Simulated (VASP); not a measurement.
A convergence study with VASP on WSe₂ (space group no. 194 when undisturbed): a few settings are varied, all else stays as given below, so the limit is that of these other settings. One atom is moved off its site, so that forces are finite.

```
CELL_PARAMETERS angstrom
      1.64820    -2.85477     0.00000
      1.64820     2.85477     0.00000
      0.00000     0.00000    13.02480
ATOMIC_POSITIONS crystal
  W  0.33333 0.66667 0.25384
  W  0.66667 0.33333 0.75000
  Se 0.33333 0.66667 0.87900
  Se 0.66667 0.33333 0.37900
  Se 0.66667 0.33333 0.12100
  Se 0.33333 0.66667 0.62100
```

These are PBEsol GGA, VASP's PBE PAW potentials (set 64) (plane waves; VASP 6.6.1) values and carry that method's errors. The last row used: 300 eV cut-off, 9×9×2 Γ-centred mesh, Fermi-Dirac smearing of 0.050 eV, potentials W_sv Se.

Unless said otherwise, spin-orbit coupling is left out, though it shifts the bands of the heavy elements here. Gaps are read on the run's mesh, which can miss a band edge.

| setting | E (eV/atom) | pressure (GPa) | largest force (eV/Å) | gap on the mesh (eV) | irreducible k-points |
|---|---|---|---|---|---|
| EDIFF = 1E-01 | -7.7492 | -0.34 | 1.382 | 1.015 | 24 |
| EDIFF = 1E-02 | -7.7494 | -0.20 | 1.395 | 1.015 | 24 |
| EDIFF = 1E-03 | -7.7491 | -2.05 | 1.398 | 1.009 | 24 |
| EDIFF = 1E-04 | -7.7491 | -2.05 | 1.396 | 1.009 | 24 |
| EDIFF = 1E-05 | -7.7491 | -2.05 | 1.396 | 1.009 | 24 |
| EDIFF = 1E-06 | -7.7491 | -2.12 | 1.397 | 1.009 | 24 |
| EDIFF = 1E-07 | -7.7491 | -2.12 | 1.397 | 1.009 | 24 |
| EDIFF = 1E-08 | -7.7491 | -2.12 | 1.397 | 1.009 | 24 |
| EDIFF = 1E-10 | -7.7491 | -2.12 | 1.397 | 1.009 | 24 |

At the two loosest thresholds the energy is already close to its limit, while the pressure is still far off.

Left out are rungs that failed or repeat a setting and relaxations that didn't move; long series are thinned to 24 rows.

The structure is a typed WSe2 crystal (space group no. 194). The cell was not relaxed at this level, it is distorted from the ideal structure.
